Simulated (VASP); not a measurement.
# Au in VASP: single point with LDA

Aim: the single point of Au with LDA.

Everything below comes from runs of VASP 6.6.1. Logs are shortened: lines on timing, memory, paths and dates and some standing lists are left out, and cuts for length are marked.

### Step 1. The slab as given

The cell holds a slab with vacuum, 4 atoms: a = 2.850 Å, b = 2.850 Å, c = 24.181 Å, α = 90.00°, β = 90.00°, γ = 90.00°.

The cell was built by a generator and needn't be a form met in nature.

### Step 2. Single point, LDA

File INCAR:

```
  PREC = Accurate
  ENCUT = 520
  EDIFF = 1E-6
  ISMEAR = -1
  SIGMA = 0.1
  LREAL = F
  LASPH = T
  NELM = 60
  ALGO = Normal
  ISIF = 2
  LWAVE = F
  LCHARG = F
  LDIPOL = T
  IDIPOL = 3
  DIPOL = 0.5 0.5 0.499
  GGA = CA
  NBANDS = 30
```

File KPOINTS:

```
regular mesh
0
Gamma
  12 12 1
```

File POSCAR:

```
Au
1.0
    2.8496403300      0.0000000000      0.0000000000
    0.0000000000      2.8496403300      0.0000000000
    0.0000000000      0.0000000000     24.1806694199
Au
4
Direct
    0.5000000000      0.5000000000      0.3721981325
    0.0000000000      0.0000000000      0.4573993775
    0.5000000000      0.5000000000      0.5417117915
    0.0000000000      0.0000000000      0.6247545153
```

Potentials or basis: VASP PAW LDA potentials, release 64 (Au).

Run with:

```
$ cat potpaw_LDA.64/Au/POTCAR > POTCAR
$ mpirun -np 1 vasp_std > vasp.out
```

OUTCAR:

```text
PREC = Accurate
   ENCUT = 520
   EDIFF = 1E-6
   ISMEAR = -1
   LREAL = F
   LASPH = T
   NELM = 60
   ISIF = 2
   GGA = CA

 ion  position               nearest neighbor table
   1  0.500  0.500  0.372-   2 2.88   2 2.88   2 2.88   2 2.88
   2  0.000  0.000  0.457-   3 2.87   3 2.87   3 2.87   3 2.87   1 2.88   1 2.88   1 2.88   1 2.88

   3  0.500  0.500  0.542-   4 2.84   4 2.84   4 2.84   4 2.84   2 2.87   2 2.87   2 2.87   2 2.87

   4  0.000  0.000  0.625-   3 2.84   3 2.84   3 2.84   3 2.84

  LATTYP: Found a simple tetragonal cell.
 ALAT       =     2.8496403300
 C/A-ratio  =     8.4855162826

  Lattice vectors:

 A1 = (   2.8496403300,   0.0000000000,   0.0000000000)
 A2 = (   0.0000000000,   2.8496403300,   0.0000000000)
 A3 = (   0.0000000000,   0.0000000000,  24.1806694199)

Analysis of symmetry for initial positions (statically):
=====================================================================
 Subroutine PRICEL returns:
 Original cell was already a primitive cell.

 Routine SETGRP: Setting up the symmetry group for a
 simple tetragonal supercell.

 Subroutine GETGRP returns: Found  8 space group operations
 (whereof  8 operations were pure point group operations)
 out of a pool of 16 trial point group operations.

The static configuration has the point symmetry C_4v.

Analysis of symmetry for dynamics (positions and initial velocities):
=====================================================================
 Subroutine PRICEL returns:
 Original cell was already a primitive cell.

 Routine SETGRP: Setting up the symmetry group for a
 simple tetragonal supercell.

 Subroutine GETGRP returns: Found  8 space group operations
 (whereof  8 operations were pure point group operations)
 out of a pool of 16 trial point group operations.

The dynamic configuration has the point symmetry C_4v.

 Subroutine INISYM returns: Found  8 space group operations
 (whereof  8 operations are pure point group operations),
 and found     1 'primitive' translations

----------------------------------------------------------------------------------------

                                     Primitive cell

  volume of cell :     196.3579

  direct lattice vectors                    reciprocal lattice vectors
     2.849640330  0.000000000  0.000000000     0.350921479  0.000000000  0.000000000
     0.000000000  2.849640330  0.000000000     0.000000000  0.350921479  0.000000000
     0.000000000  0.000000000 24.180669420     0.000000000  0.000000000  0.041355348

  length of vectors
     2.849640330  2.849640330 24.180669420     0.350921479  0.350921479  0.041355348

  position of ions in fractional coordinates (direct lattice)
     0.500000000  0.500000000  0.372198133
     0.000000000  0.000000000  0.457399378
     0.500000000  0.500000000  0.541711791
     0.000000000  0.000000000  0.624754515

  ion indices of the primitive-cell ions
   primitive index   ion index
                 1           1
                 2           2
                 3           3
                 4           4

----------------------------------------------------------------------------------------

 KPOINTS: regular mesh

Automatic generation of k-mesh.
 Grid dimensions read from file:
 generate k-points for:   12   12    1

 Generating k-lattice:

  Cartesian coordinates                     Fractional coordinates (reciprocal lattice)
     0.029243457  0.000000000  0.000000000     0.083333333  0.000000000  0.000000000
     0.000000000  0.029243457  0.000000000     0.000000000  0.083333333  0.000000000
     0.000000000  0.000000000  0.041355348     0.000000000  0.000000000  1.000000000

  Length of vectors
     0.029243457  0.029243457  0.041355348

  Shift w.r.t. Gamma in fractional coordinates (k-lattice)
     0.000000000  0.000000000  0.000000000

 Subroutine IBZKPT returns following result:
 ===========================================

 Found     28 irreducible k-points:

 Following reciprocal coordinates:
            Coordinates               Weight
  0.000000  0.000000  0.000000      1.000000
  0.083333  0.000000  0.000000      4.000000
  0.166667  0.000000  0.000000      4.000000
  0.250000  0.000000  0.000000      4.000000
  0.333333  0.000000  0.000000      4.000000
  0.416667  0.000000  0.000000      4.000000
[... 16 lines left out ...]
  0.333333  0.333333  0.000000      4.000000
  0.416667  0.333333  0.000000      8.000000
 [... further k-points ...]
   k-points           NKPTS =     28   k-points in BZ     NKDIM =     28   number of bands    NBANDS=     30
   number of dos      NEDOS =    301   number of ions     NIONS =      4
   total plane-waves  NPLWV = 103680
   dimension x,y,z NGX =    24 NGY =   24 NGZ =  180
   dimension x,y,z NGXF=    48 NGYF=   48 NGZF=  360
   ions per type =               4
   NGX,Y,Z   is equivalent  to a cutoff of  14.00, 14.00, 12.38 a.u.
   NGXF,Y,Z  is equivalent  to a cutoff of  28.00, 28.00, 24.75 a.u.
 SYSTEM =  unknown system
   PREC   = accura    normal or accurate (medium, high low for compatibility)
   ISTART =      0    job   : 0-new  1-cont  2-samecut
   ICHARG =      2    charge: 1-file 2-atom 10-const
   ISPIN  =      1    spin polarized calculation?
   LNONCOLLINEAR =      F non collinear calculations
   LSORBIT =      F    spin-orbit coupling
   LASPH  =      T    aspherical Exc in radial PAW
   ENCUT  =  520.0 eV  38.22 Ry    6.18 a.u.   5.30  5.30 44.96*2*pi/ulx,y,z
   NELM   =     60;   NELMIN=  2; NELMDL= -5     # of ELM steps
   EDIFF  = 0.1E-05   stopping-criterion for ELM
   LREAL  =      F    real-space projection
   EDIFFG = 0.1E-04   stopping-criterion for IOM
   NSW    =      0    number of steps for IOM
   IBRION =     -1    ionic relax: 0-MD 1-quasi-New 2-CG
   NFREE  =      0    steps in history (QN), initial steepest desc. (CG)
   ISIF   =      2    stress and relaxation
   ISYM   =      2    0-nonsym 1-usesym 2-fastsym
   POTIM  = 0.5000    time-step for ionic-motion
   TEBEG  =    0.0;   TEEND  =   0.0 temperature during run
   PSTRESS=    0.0 pullay stress
   NELECT =      44.0000    total number of electrons
   NUPDOWN=      -1.0000    fix difference up-down
   EMIN   =  10.00;   EMAX   =-10.00  energy-range for DOS
   EFERMI =   0.00;   METHOD = LEGACY
   ISMEAR =    -1;   SIGMA  =   0.10  broadening in eV -4-tet -1-fermi 0-gaus
   EFERMI_NEDOS =   21; number of points for ismear=-14 and -15
   IALGO  =     38    algorithm
   IMIX   =      4    mixing-type and parameters
     AMIX     =   0.40;   BMIX     =  1.00
     AMIX_MAG =   1.60;   BMIX_MAG =  1.00
  volume/ion in A,a.u.               =      49.09       331.27
  Fermi-wavevector in a.u.,A,eV,Ry     =   0.994358  1.879065 13.452740  0.988748
  Thomas-Fermi vector in A             =   2.126304
   LORBIT       =      0    0 simple, 1 ext, 2 COOP (PROOUT), +10 PAW based schemes
   GGA     = CA    functional components
   LHFCALC =     F    Hartree Fock is set to
   AEXX    =    0.0000 exact exchange contribution
   IVDW    =     0    specifies the selected vdW correction
   LEPSILON=     F    determine dielectric tensor
   LRPA    =     F    only Hartree local field effects (RPA)
 non-spin polarized calculation
  energy-cutoff  :      520.00
  volume of cell :      196.36
 maximum number of plane-waves:      5339
 NGX is ok and might be reduce to    24
   NGX = 11   NGY = 11   NGZ = 89

 dipolmoment           0.000000      0.000000      0.040250 electrons x Angstroem

 number of electron      44.0000006 magnetization

 dipolmoment           0.000000      0.000000     -0.001309 electrons x Angstroem

 Free energy of the ion-electron system (eV)
  ---------------------------------------------------
  ext. energy  EPLUGINS =         0.00000000
  ---------------------------------------------------
  free energy    TOTEN  =       -16.43182889 eV

  energy without entropy =      -16.39511152  energy(sigma->0) =      -16.41347020

 E-fermi :  -0.3868     XC(G=0):  -5.1932

 val. band max:       -0.4450076624   @ k =   0.3333   0.3333   0.0000
 cond. band min:      -0.3270996280   @ k =   0.5000   0.0833   0.0000
 fundamental gap:      0.1179080345
 Fermi energy:        -0.3868480172

 k-point     1 :       0.0000    0.0000    0.0000
  band No.  band energies     occupation
      1      -9.9375      2.00000
      2      -8.3315      2.00000
      3      -7.3209      2.00000
      4      -7.1400      2.00000
      5      -6.9762      2.00000
      6      -6.4226      2.00000
[... 22 lines left out ...]
     29       6.4547      0.00000
     30       8.0283      0.00000

 k-point     2 :       0.0833    0.0000    0.0000
  band No.  band energies     occupation
      1      -9.7785      2.00000
      2      -8.1981      2.00000
      3      -7.2151      2.00000
      4      -7.0400      2.00000
      5      -6.8562      2.00000
      6      -6.3395      2.00000
[... 22 lines left out ...]
     29       6.5348      0.00000
     30       8.1490      0.00000

 k-point     3 :       0.1667    0.0000    0.0000
  band No.  band energies     occupation
      1      -9.3296      2.00000
      2      -7.8809      2.00000
      3      -7.0075      2.00000
      4      -6.6878      2.00000
      5      -6.6716      2.00000
      6      -5.9516      2.00000
[... 22 lines left out ...]
     29       6.5895      0.00000
     30       7.6155      0.00000

 k-point     4 :       0.2500    0.0000    0.0000
  band No.  band energies     occupation
      1      -8.6851      2.00000
      2      -7.6090      2.00000
      3      -6.7739      2.00000
      4      -6.6423      2.00000
      5      -6.1109      2.00000
      6      -5.3378      2.00000
[... 616 lines left out ...]
     29       8.7884      0.00000
     30       8.8223      0.00000

 k-point    23 :       0.3333    0.3333    0.0000
  band No.  band energies     occupation
      1      -6.9835      2.00000
      2      -6.6104      2.00000
      3      -6.5451      2.00000
      4      -6.5421      2.00000
      5      -6.0623      2.00000
      6      -5.6139      2.00000
[... 22 lines left out ...]
     29       7.6360      0.00000
     30       8.5419      0.00000

 k-point    24 :       0.4167    0.3333    0.0000
  band No.  band energies     occupation
      1      -6.9967      2.00000
      2      -6.8383      2.00000
      3      -6.7400      2.00000
      4      -6.7112      2.00000
      5      -5.9842      2.00000
      6      -5.7696      2.00000
[... 22 lines left out ...]
     29       7.9809      0.00000
     30       8.3665      0.00000

 [... further k-points ...]

------------------------ aborting loop because EDIFF is reached ----------------------------------------

 vacuum level on the upper side and lower side of the slab       (xc-potential included)        -0.022         0.006

  FORCE on cell =-STRESS in cart. coord.  units (eV):
  Direction    XX          YY          ZZ          XY          YZ          ZX
  --------------------------------------------------------------------------------------
  -------------------------------------------------------------------------------------
  Total       -3.2486933     -3.2486933     -0.3699751      0.0000000     -0.0000000      0.0000000
  in kB      -26.5076289    -26.5076289     -3.0188023      0.0000000     -0.0000000      0.0000000
  external PRESSURE =     -18.6780200 kB  Pullay stress =       0.0000000 kB

 VOLUME and BASIS-vectors are now :
 -----------------------------------------------------------------------------
  energy-cutoff  :      520.00
  volume of cell :      196.36
      direct lattice vectors                 reciprocal lattice vectors
     2.849640330  0.000000000  0.000000000     0.350921479  0.000000000  0.000000000
     0.000000000  2.849640330  0.000000000     0.000000000  0.350921479  0.000000000
     0.000000000  0.000000000 24.180669420     0.000000000  0.000000000  0.041355348

 POSITION                                       TOTAL-FORCE (eV/Angst)
 -----------------------------------------------------------------------------------
      1.42482      1.42482      9.00000        -0.000000      0.000000      0.209664
      0.00000      0.00000     11.06022         0.000000      0.000000     -0.238463
      1.42482      1.42482     13.09895         0.000000      0.000000      0.001007
      0.00000      0.00000     15.10698         0.000000      0.000000      0.027792
 -----------------------------------------------------------------------------------
    total drift:                                0.000000      0.000000     -0.000027

  FREE ENERGIE OF THE ION-ELECTRON SYSTEM (eV)
  ---------------------------------------------------
  free  energy   TOTEN  =       -16.4318288871 eV

  energy  without entropy=      -16.3951115158  energy(sigma->0) =      -16.41347020

 vacuum level on the upper side and lower side of the slab         5.079         5.108
```

Run time: 6.4 min. Hardware: 1 thread of AMD EPYC, shared host; peak memory 0.28 GiB.

Results:

* Free energy: -16.4318 eV
* Largest force: 0.238 eV/Å
* Band gap on the k mesh: none (metal or under the smearing width)

Forces in eV/Å, atoms in the order of the input:
```
Au   0.000  0.000  0.210
Au   0.000  0.000 -0.238
Au   0.000  0.000  0.001
Au   0.000  0.000  0.028
```
